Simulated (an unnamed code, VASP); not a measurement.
# C213N2 (N-V-N) in two plane-wave programs

One calculation is typed for both programs; each brings its own data sets. How far apart do they land? The cell is taken from a series of runs on this material, whose earlier steps may have relaxed, scaled, displaced or heated it; both programs get it as it stands.

Calculated with the unnamed code; plane waves, with VASP 6.6.1 beside it; PBE.

## 1. The starting structure

The cell holds 215 atoms: 213 C and 2 N. Cell: a = 10.715 Å, b = 10.715 Å, c = 10.715 Å, α = 90.0°, β = 90.0°, γ = 90.0°. It derives from C (C (Fd-3m)). Nearest the centre at fractional (0.417, 0.417, 0.417): N214 at 1.66 Å, N215 at 1.66 Å, C106 at 1.68 Å, C105 at 1.69 Å, C102 at 2.50 Å, C86 at 2.50 Å, C103 at 2.51 Å, C109 at 2.51 Å.

## 2. The unnamed code: single point, PBE

The unnamed code runs on its default PAW (the set named soft_2) files.

With cell and atoms fixed, the geometry can't cause a difference; cores, projectors, grids and the points listed under the comparison can.

input.yaml reads:

```yaml
crystal:
  lattice:
    - [10.71468701, 0.0, 0.0]
    - [0.0, 10.71468701, 0.0]
    - [0.0, 0.0, 10.71468701]
  atoms:
    - { symbol: C, position: [-2.145434e-05, -0.00016864716, 2.862001e-05] }
    - { symbol: C, position: [-0.0001929766, 0.16635685999, 0.16655415508] }
    - { symbol: C, position: [0.1665371425, -0.00053171785, 0.16658610883] }
    - { symbol: C, position: [0.16653713799, 0.16638882716, -0.00033443732] }
    - { symbol: C, position: [0.08326617423, 0.08307252393, 0.08326980582] }
    - { symbol: C, position: [0.08303133788, 0.24957739464, 0.2497746822] }
    - { symbol: C, position: [0.24981484614, 0.08260448033, 0.24966902182] }
    - { symbol: C, position: [0.24981484131, 0.24947173195, 0.08280177054] }
    - { symbol: C, position: [-1.450514e-05, -0.00023901524, 0.33335689687] }
    - { symbol: C, position: [0.00056253387, 0.16700148854, 0.49978010591] }
    - { symbol: C, position: [0.16681784843, 0.00016909525, 0.49990716953] }
    - { symbol: C, position: [0.16608885658, 0.16577360408, 0.33287996047] }
    - { symbol: C, position: [0.08327982386, 0.08308129384, 0.41658169797] }
    - { symbol: C, position: [0.08485135488, 0.25067954503, 0.5826731653] }
    - { symbol: C, position: [0.25034260921, 0.08420759971, 0.58258021765] }
    - { symbol: C, position: [0.2513141873, 0.25055973535, 0.41331915227] }
    - { symbol: C, position: [0.0001429017, 0.00016028029, 0.66667578546] }
    - { symbol: C, position: [0.00014289727, 0.16667690929, 0.83319242099] }
    - { symbol: C, position: [0.16672049583, 0.00010910697, 0.83324357735] }
    - { symbol: C, position: [0.16721760527, 0.16718047679, 0.66617221956] }
    - { symbol: C, position: [0.08355771834, 0.08356431116, 0.7497883937] }
    - { symbol: C, position: [0.08340021606, 0.2498964283, 0.91648419057] }
    - { symbol: C, position: [0.2499632024, 0.08333151342, 0.91641313548] }
    - { symbol: C, position: [0.25034261198, 0.25077247611, 0.74914509331] }
    - { symbol: C, position: [-1.451131e-05, 0.33315960638, -4.173293e-05] }
    - { symbol: C, position: [0.00056255035, 0.49958281512, 0.16719876892] }
    - { symbol: C, position: [0.16608884414, 0.3326826719, 0.16597088008] }
    - { symbol: C, position: [0.166817842, 0.49970988859, 0.00036636495] }
    - { symbol: C, position: [0.08327982749, 0.41638440979, 0.08327856184] }
    - { symbol: C, position: [0.08485137181, 0.58247589346, 0.2508768099] }
    - { symbol: C, position: [0.25131416201, 0.41312187556, 0.2507569844] }
    - { symbol: C, position: [0.25034260641, 0.58238294068, 0.08440485077] }
    - { symbol: C, position: [0.00015617554, 0.33316684763, 0.33336415254] }
    - { symbol: C, position: [0.00015618154, 0.49998854919, 0.50018585241] }
    - { symbol: C, position: [0.16916374933, 0.33512225624, 0.49823045008] }
    - { symbol: C, position: [0.16916375375, 0.498033163, 0.33531954009] }
    - { symbol: C, position: [0.0838509627, 0.41657769981, 0.41677499496] }
    - { symbol: C, position: [0.08303132265, 0.58357803116, 0.58377531301] }
    - { symbol: C, position: [0.25131419394, 0.42003355789, 0.5827929629] }
    - { symbol: C, position: [0.25131416589, 0.58259571385, 0.42023082735] }
    - { symbol: C, position: [0.00056253353, 0.33357258929, 0.66635121416] }
    - { symbol: C, position: [-1.450342e-05, 0.49999580269, 0.83359170259] }
    - { symbol: C, position: [0.16681784411, 0.33344551897, 0.83318359606] }
    - { symbol: C, position: [0.16608885229, 0.50047274031, 0.66757909383] }
    - { symbol: C, position: [0.08327982358, 0.41677100583, 0.75027140298] }
    - { symbol: C, position: [0.08340021859, 0.5832589913, 0.91706577282] }
    - { symbol: C, position: [0.25010294283, 0.41657769898, 0.91677498225] }
    - { symbol: C, position: [0.2498148489, 0.58368366846, 0.75074819905] }
    - { symbol: C, position: [0.0001429197, 0.66647851681, 0.00035754385] }
    - { symbol: C, position: [0.00014292141, 0.83299514867, 0.16687417621] }
    - { symbol: C, position: [0.16721761397, 0.66597495367, 0.16737773519] }
    - { symbol: C, position: [0.1667205026, 0.83304630941, 0.00030637103] }
    - { symbol: C, position: [0.08355773264, 0.74959112922, 0.08376156761] }
    - { symbol: C, position: [0.08340021936, 0.9162869183, 0.25009371405] }
    - { symbol: C, position: [0.25034260715, 0.74894783355, 0.25096974733] }
    - { symbol: C, position: [0.24996320468, 0.91621586681, 0.08352878528] }
    - { symbol: C, position: [0.00056255638, 0.66615392874, 0.33376987463] }
    - { symbol: C, position: [-1.449748e-05, 0.83339442507, 0.50019308862] }
    - { symbol: C, position: [0.1660888454, 0.66738181947, 0.50067002264] }
    - { symbol: C, position: [0.16681785045, 0.83298632158, 0.33364279668] }
    - { symbol: C, position: [0.08327982652, 0.75007413416, 0.41696828821] }
    - { symbol: C, position: [0.08340021395, 0.91686850966, 0.58345627547] }
    - { symbol: C, position: [0.24981484384, 0.75055091543, 0.58388095044] }
[... 34 lines left out ...]
    - { symbol: C, position: [0.33333133197, 0.33311600045, -6.307612e-05] }
    - { symbol: C, position: [0.33431364427, 0.49838410659, 0.16806388033] }
    - { symbol: C, position: [0.49880460496, 0.333676116, 0.16769151307] }
    - { symbol: C, position: [0.50003917522, 0.49985579162, 0.00016293974] }
    - { symbol: C, position: [0.4167452031, 0.41637073571, 0.08364989894] }
    - { symbol: C, position: [0.41770862102, 0.58172807038, 0.2516246039] }
    - { symbol: C, position: [0.58225519423, 0.41697000789, 0.25123568933] }
    - { symbol: C, position: [0.58341991796, 0.58323398533, 0.08337821505] }
    - { symbol: "N", position: [0.32851456353, 0.32628235843, 0.32647956847] }
    - { symbol: "N", position: [0.32851456003, 0.50687313701, 0.50707034916] }
    - { symbol: C, position: [0.5078584607, 0.3259587906, 0.50739389032] }
    - { symbol: C, position: [0.50785859345, 0.50719679043, 0.32615588423] }
    - { symbol: C, position: [0.4136268295, 0.58349119231, 0.58368847582] }
    - { symbol: C, position: [0.58225515864, 0.41618526007, 0.58231423573] }
    - { symbol: C, position: [0.58225519527, 0.58211698397, 0.4163826816] }
    - { symbol: C, position: [0.33431369189, 0.33477129088, 0.6654860678] }
    - { symbol: C, position: [0.33333133728, 0.50003939943, 0.83361305689] }
    - { symbol: C, position: [0.50003915207, 0.33329963047, 0.8333870272] }
    - { symbol: C, position: [0.49880462179, 0.49947925683, 0.66585844128] }
    - { symbol: C, position: [0.41674520244, 0.41678465645, 0.74990006857] }
    - { symbol: C, position: [0.41670837459, 0.58318384216, 0.91695463048] }
    - { symbol: C, position: [0.5832556679, 0.41657770706, 0.91677497174] }
    - { symbol: C, position: [0.5827011595, 0.58321218181, 0.74950122062] }
    - { symbol: C, position: [0.33348783827, 0.66623998316, 0.00055151559] }
    - { symbol: C, position: [0.33348783813, 0.83280116966, 0.16711270031] }
    - { symbol: C, position: [0.50010547062, 0.66736722502, 0.16598546234] }
    - { symbol: C, position: [0.50002523611, 0.8333799379, -2.72394e-05] }
    - { symbol: C, position: [0.41677773101, 0.75004785358, 0.08330483024] }
    - { symbol: C, position: [0.41670837005, 0.91639804441, 0.25016884686] }
    - { symbol: C, position: [0.58341991545, 0.74997447017, 0.25011870908] }
    - { symbol: C, position: [0.5833946103, 0.9166111815, 0.08343953881] }
    - { symbol: C, position: [0.33431365385, 0.66528881468, 0.33496857266] }
    - { symbol: C, position: [0.33333134109, 0.833415768, 0.50023668435] }
    - { symbol: C, position: [0.49880461917, 0.66566118502, 0.49967658264] }
    - { symbol: C, position: [0.50003917821, 0.83318975418, 0.33349690372] }
    - { symbol: C, position: [0.41674520128, 0.74970277903, 0.41698195247] }
    - { symbol: C, position: [0.41670835774, 0.91675736165, 0.58338112212] }
    - { symbol: C, position: [0.58270115363, 0.74930396839, 0.58340946813] }
    - { symbol: C, position: [0.58325566542, 0.91657770869, 0.4167749981] }
    - { symbol: C, position: [0.3330207475, 0.66788622049, 0.66808349599] }
    - { symbol: C, position: [0.33332891512, 0.83351990023, 0.83371716141] }
    - { symbol: C, position: [0.49990178005, 0.66663015337, 0.83348188705] }
    - { symbol: C, position: [0.49990177607, 0.83328463576, 0.66682742064] }
    - { symbol: C, position: [0.41656544882, 0.75045490863, 0.75065217633] }
    - { symbol: C, position: [0.41667776271, 0.91657771608, 0.91677497624] }
    - { symbol: C, position: [0.58339461491, 0.74991316574, 0.91674151436] }
    - { symbol: C, position: [0.58339459231, 0.91654426814, 0.75011042731] }
    - { symbol: C, position: [0.66669099413, -4.970992e-05, 0.00014754091] }
    - { symbol: C, position: [0.66637125398, 0.1667895089, 0.16698678511] }
    - { symbol: C, position: [0.83327501898, -7.213852e-05, 0.16677938671] }
    - { symbol: C, position: [0.83327500747, 0.16658211576, 0.00012513075] }
    - { symbol: C, position: [0.74987879795, 0.08331858897, 0.08351585998] }
    - { symbol: C, position: [0.74966171417, 0.25016950913, 0.25036681638] }
    - { symbol: C, position: [0.91659591604, 0.08318402874, 0.25003661756] }
    - { symbol: C, position: [0.91659591963, 0.24983932007, 0.0833813124] }
    - { symbol: C, position: [0.66646099503, 0.00011206788, 0.3335063414] }
    - { symbol: C, position: [0.66747174478, 0.16567273511, 0.5001241584] }
    - { symbol: C, position: [0.8336253101, -0.0002064441, 0.50005954345] }
    - { symbol: C, position: [0.83333789621, 0.16661714899, 0.33342974682] }
    - { symbol: C, position: [0.75030912281, 0.08297353972, 0.4167383825] }
    - { symbol: C, position: [0.750086845, 0.24997871517, 0.58337398874] }
    - { symbol: C, position: [0.91699412099, 0.08351449357, 0.58336747715] }
    - { symbol: C, position: [0.91679702454, 0.25004125835, 0.41671736312] }
    - { symbol: C, position: [0.66676640957, -0.00020639083, 0.66682012353] }
    - { symbol: C, position: [0.66676640159, 0.16653258536, 0.8335591031] }
    - { symbol: C, position: [0.83338125858, -5.647642e-05, 0.83340918402] }
    - { symbol: C, position: [0.83358691419, 0.16665137638, 0.66670133333] }
    - { symbol: C, position: [0.75008054131, 0.08332120527, 0.7500315104] }
    - { symbol: C, position: [0.74996934685, 0.24987724043, 0.91687138242] }
    - { symbol: C, position: [0.91668767798, 0.08327761819, 0.91667275386] }
    - { symbol: C, position: [0.91699412151, 0.24998523469, 0.7498382192] }
    - { symbol: C, position: [0.66646099638, 0.3333090505, 0.00030932374] }
    - { symbol: C, position: [0.66747180307, 0.499926886, 0.16586997719] }
    - { symbol: C, position: [0.83333790477, 0.33323244355, 0.16681444072] }
    - { symbol: C, position: [0.83362533175, 0.49986226207, -9.18802e-06] }
    - { symbol: C, position: [0.75030917034, 0.41654107419, 0.08317077498] }
    - { symbol: C, position: [0.75008692058, 0.58317673127, 0.25017596561] }
    - { symbol: C, position: [0.91679704084, 0.41652006716, 0.25023854401] }
    - { symbol: C, position: [0.91699415548, 0.58317019746, 0.08371174783] }
    - { symbol: C, position: [0.66617098827, 0.33358430405, 0.33378165967] }
    - { symbol: C, position: [0.66617100459, 0.49957103974, 0.49976839288] }
    - { symbol: C, position: [0.83338228008, 0.33332318215, 0.5000295203] }
    - { symbol: C, position: [0.83338230492, 0.49983222343, 0.33352047619] }
    - { symbol: C, position: [0.74967250215, 0.41657769258, 0.41677499942] }
    - { symbol: C, position: [0.74966172164, 0.58298588522, 0.58318318385] }
    - { symbol: C, position: [0.91679702564, 0.41663533991, 0.58331144399] }
    - { symbol: C, position: [0.91679704135, 0.58311415767, 0.41683262878] }
    - { symbol: C, position: [0.66747174633, 0.33322854997, 0.66767996742] }
    - { symbol: C, position: [0.66646100177, 0.49984636969, 0.83324062966] }
    - { symbol: C, position: [0.83362530253, 0.33329316094, 0.83355914663] }
    - { symbol: C, position: [0.83333790902, 0.4999229585, 0.66673554897] }
    - { symbol: C, position: [0.75030912951, 0.41661433092, 0.7503791537] }
    - { symbol: C, position: [0.74996937243, 0.58327819091, 0.91667856554] }
    - { symbol: C, position: [0.91682485567, 0.4165777053, 0.91677497643] }
    - { symbol: C, position: [0.91659591884, 0.58331610039, 0.7501686691] }
    - { symbol: C, position: [0.66676645014, 0.66662287331, -9.15772e-06] }
    - { symbol: C, position: [0.66676644667, 0.8333618598, 0.16672983363] }
    - { symbol: C, position: [0.83358696836, 0.6665040724, 0.16684863095] }
    - { symbol: C, position: [0.83338127767, 0.83321193048, 0.00014077353] }
    - { symbol: C, position: [0.7500805828, 0.74983425143, 0.08351845754] }
    - { symbol: C, position: [0.74996936581, 0.91667413166, 0.25007452538] }
    - { symbol: C, position: [0.91699415468, 0.7496409572, 0.25018250777] }
    - { symbol: C, position: [0.91668769027, 0.91647548815, 0.08347488768] }
    - { symbol: C, position: [0.66747180968, 0.66748272077, 0.33342581629] }
    - { symbol: C, position: [0.66646101345, 0.83304337971, 0.50004365642] }
    - { symbol: C, position: [0.833337923, 0.66653826162, 0.50012025542] }
    - { symbol: C, position: [0.8336253357, 0.83336188475, 0.3334904404] }
    - { symbol: C, position: [0.75030917433, 0.75018191877, 0.41681163185] }
    - { symbol: C, position: [0.74996935036, 0.91648132346, 0.58347547362] }
    - { symbol: C, position: [0.91659592115, 0.74997139476, 0.58351338839] }
    - { symbol: C, position: [0.91682485458, 0.91657771793, 0.41677500694] }
    - { symbol: C, position: [0.6663712725, 0.6663659218, 0.66656318879] }
    - { symbol: C, position: [0.66669100259, 0.83320517038, 0.83340241522] }
    - { symbol: C, position: [0.83327502734, 0.66657332189, 0.83342483722] }
    - { symbol: C, position: [0.83327502141, 0.83322757902, 0.66677058659] }
    - { symbol: C, position: [0.74987880315, 0.74983685468, 0.75003411517] }
    - { symbol: C, position: [0.75003356775, 0.91657772979, 0.91677498621] }
    - { symbol: C, position: [0.91668769052, 0.749877828, 0.91687722025] }
    - { symbol: C, position: [0.9166876775, 0.91667996323, 0.75007509564] }
  host:
    repeats: [3, 3, 3]
    atoms:
      - { symbol: C, position: [0.0, 0.0, 0.0] }
      - { symbol: C, position: [0.0, 0.5, 0.5] }
      # ... 6 more atoms of the perfect host
basis:
  ecutwfc: 420
  xc_grid: 2
hamiltonian:
  xc: pbe
kpoints:
  mp_grid: { grid: [1, 1, 1] }
magnetization:
  spin_polarized: true
  initial_magnetization: 2
  spin_locking: { lock_magnetization: hard }
scf:
  occupations: { method: fermi_dirac, width: 0.01 }
  max_iter: 100
  n_extra_bands: 16
  lower_state_search: "off"
output:
  forces: true
checkpoint:
  read: "../exc.ground.q0.run"
```

On the command line:

```console
> dft run input.yaml --threads 12 --pin off --max-ram 56524MiB --backend cuda --events-out ev --progress --plain --runs-dir out
```

What it wrote:

```text
Warning: the atoms were moved onto the symmetric positions of the space group found under crystal.symmetry.tolerance 1.0e-5 (fractional; no operation is sought that the atoms, as they stand in a round [...]
Warning: the band count 448 (scf.n_extra_bands) hosts the net moment |M| = 2.0000 μB (N_el = 862) but caps the reachable moment at 2·n_bands − N_el = 34.0000 μB, below the 647 bands that the automatic [...]
Warning: checkpoint.read: the run can stay near the saved state's solution: 215 site(s) moved relative to the saved geometry (max |Δs| = 7.214e-3 fractional); the SCF starts from the saved state under [...]
Warning: checkpoint.read: spin seed differs: saved <digest>, current <digest>; the loaded state replaces the seed-built initial guess (but the starting_ns of a DFT+U solve that opens without [...]
[...]
SCF 1 converged in 9 iterations: F = -54182.637656 eV  dr2 = 1.05e-8
[...]
SCF converged after 9 iterations
[...]
```

It took 1.9 s on 1 × NVIDIA GB200 with 12 threads of Arm Neoverse V2, shared host; peak memory 1.3 GiB.

(Continued in part 2 of 2.)

[Lines on the potential files, build, host, timing and source positions are cut from VASP's logs without a mark.]

[Logs are printed without paths, hosts, clocks, repeated set-up lines and the standing remarks that a program may print on its own settings, such as how far it seeks lower states.]

[Hosts, paths, dates, database ids (printed as entryN), source tags and the programs' standing remarks are cut or masked in the printed files.]

[VASP runs that did not converge can be left out without a line of their own.]
